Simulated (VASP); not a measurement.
VASP runs on MgSe (rock salt) share one base input (PBE GGA, plane waves, VASP's PBE PAW potentials (set 64)) and change the settings named in each case.

POSCAR:
```
MgSe
1.0
  0.0000000000   2.7966740000   2.7669260000
  2.6550040000   0.0000000000   2.7669260000
  2.6550040000   2.7966740000   0.0000000000
Mg Se
1 1
Cartesian
  0.0000000000   0.0000000000   0.0000000000
  2.6889190211   2.7966740000   2.7669260000
```

### INCAR
```
ALGO  =  Normal
EDIFF  =  1E-6
ENCUT  =  400
GGA  =  PE
ISIF  =  2
ISMEAR  =  0
LASPH  =  .TRUE.
LCHARG  =  .FALSE.
LMAXMIX  =  4
LREAL  =  .FALSE.
LWAVE  =  .FALSE.
NELM  =  100
PREC  =  Accurate
SIGMA  =  0.05
SYSTEM  =  MgSe
```

**KPOINTS**
```
Automatic
0
gamma
  8 8 8
```

POTCAR, in this order: Mg Se (PBE.64 set). Program: vasp_std.

```csv
change,E(σ→0) (eV/atom),pressure (GPa),irreducible k-points
base run,-3.7342,1.24,95
KPOINTS 4×4×4 Γ-centred mesh,-3.6999,1.65,18
KPOINTS 5×5×5 Γ-centred mesh,-3.7254,1.35,27
KPOINTS 6×6×6 Γ-centred mesh,-3.7319,1.27,46
KPOINTS 7×7×7 Γ-centred mesh,-3.7337,1.25,64
KPOINTS 9×9×9 Γ-centred mesh,-3.7344,1.24,125
KPOINTS 10×10×10 Γ-centred mesh,-3.7345,1.24,171
KPOINTS 14×14×14 Γ-centred mesh,-3.7345,1.24,428
```

Left out are runs that ran out of time, are held back, or changed the cell or the kind of run, fixed moments of cells without a moment, rows past the twelfth, gaps on odd meshes, pressures of charged cells and columns that move by less than the noise.

The compound is MgSe in the rock salt structure. The cell was not relaxed at this level, it is distorted from the ideal structure.
